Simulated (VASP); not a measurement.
Here is the system:

```yaml
crystal:
  lattice:
    - [1.37246, -2.37717, 0.00000]
    - [1.37246, 2.37717, 0.00000]
    - [0.00000, 0.00000, 4.39742]
  atoms:
    - { symbol: Tc, position: [0.33333, 0.66667, 0.25000] }
    - { symbol: Tc, position: [0.66667, 0.33333, 0.75000] }
```

These are PBE GGA, VASP's PBE PAW potentials (set 64) (plane waves; VASP) values and carry that method's errors. Numerical set-up: 480 eV cut-off, 18×18×10 Γ-centred mesh, first-order Methfessel-Paxton smearing of 0.10 eV, potentials Tc_pv.

Each row applies one change to this cell, which was relaxed at other settings and keeps the small stress of the first row; at a fixed cut-off the stress holds a Pulay part, so it need not integrate to ΔE exactly. Stress is in GPa, positive when the cell is compressed.

```json
[
 {"change": "none", "ΔE (meV/atom)": "0.0", "σxx": "0.99", "σyy": "0.99", "σzz": "0.45", "largest shear component, with its sign (GPa)": "0.00", "largest force (eV/Å)": "0.000"},
 {"change": "biaxial strain of +0.5 % in the xy plane", "ΔE (meV/atom)": "0.2", "σxx": "-2.50", "σyy": "-2.50", "σzz": "-1.46", "largest shear component, with its sign (GPa)": "0.00", "largest force (eV/Å)": "0.000"},
 {"change": "biaxial strain of -0.5 % in the xy plane", "ΔE (meV/atom)": "3.0", "σxx": "4.75", "σyy": "4.75", "σzz": "2.35", "largest shear component, with its sign (GPa)": "0.00", "largest force (eV/Å)": "0.000"},
 {"change": "biaxial strain of +1.0 % in the xy plane", "ΔE (meV/atom)": "3.5", "σxx": "-5.79", "σyy": "-5.79", "σzz": "-3.31", "largest shear component, with its sign (GPa)": "0.00", "largest force (eV/Å)": "0.000"},
 {"change": "biaxial strain of -1.0 % in the xy plane", "ΔE (meV/atom)": "9.4", "σxx": "8.78", "σyy": "8.78", "σzz": "4.26", "largest shear component, with its sign (GPa)": "0.00", "largest force (eV/Å)": "0.000"},
 {"change": "biaxial strain of +1.5 % in the xy plane", "ΔE (meV/atom)": "9.6", "σxx": "-8.92", "σyy": "-8.92", "σzz": "-5.00", "largest shear component, with its sign (GPa)": "0.00", "largest force (eV/Å)": "0.000"},
 {"change": "biaxial strain of -1.5 % in the xy plane", "ΔE (meV/atom)": "19.5", "σxx": "13.04", "σyy": "13.04", "σzz": "6.26", "largest shear component, with its sign (GPa)": "0.00", "largest force (eV/Å)": "0.000"},
 {"change": "biaxial strain of +2.0 % in the xy plane", "ΔE (meV/atom)": "18.6", "σxx": "-11.90", "σyy": "-11.90", "σzz": "-6.55", "largest shear component, with its sign (GPa)": "0.00", "largest force (eV/Å)": "0.000"},
 {"change": "biaxial strain of -2.0 % in the xy plane", "ΔE (meV/atom)": "33.4", "σxx": "17.51", "σyy": "17.51", "σzz": "8.44", "largest shear component, with its sign (GPa)": "0.00", "largest force (eV/Å)": "0.000"},
 {"change": "biaxial strain of +2.5 % in the xy plane", "ΔE (meV/atom)": "30.4", "σxx": "-14.71", "σyy": "-14.71", "σzz": "-8.00", "largest shear component, with its sign (GPa)": "0.00", "largest force (eV/Å)": "0.000"},
 {"change": "biaxial strain of -2.5 % in the xy plane", "ΔE (meV/atom)": "51.2", "σxx": "22.23", "σyy": "22.23", "σzz": "10.72", "largest shear component, with its sign (GPa)": "0.00", "largest force (eV/Å)": "0.000"},
 {"change": "biaxial strain of +3.0 % in the xy plane", "ΔE (meV/atom)": "44.8", "σxx": "-17.34", "σyy": "-17.34", "σzz": "-9.41", "largest shear component, with its sign (GPa)": "0.00", "largest force (eV/Å)": "0.000"},
 {"change": "biaxial strain of -3.0 % in the xy plane", "ΔE (meV/atom)": "73.2", "σxx": "27.26", "σyy": "27.26", "σzz": "13.06", "largest shear component, with its sign (GPa)": "0.00", "largest force (eV/Å)": "0.000"}
]
```

Failed runs are left out, and for metals the shear rows, which the mesh's noise covers.

The compound is Tc in the hcp structure.
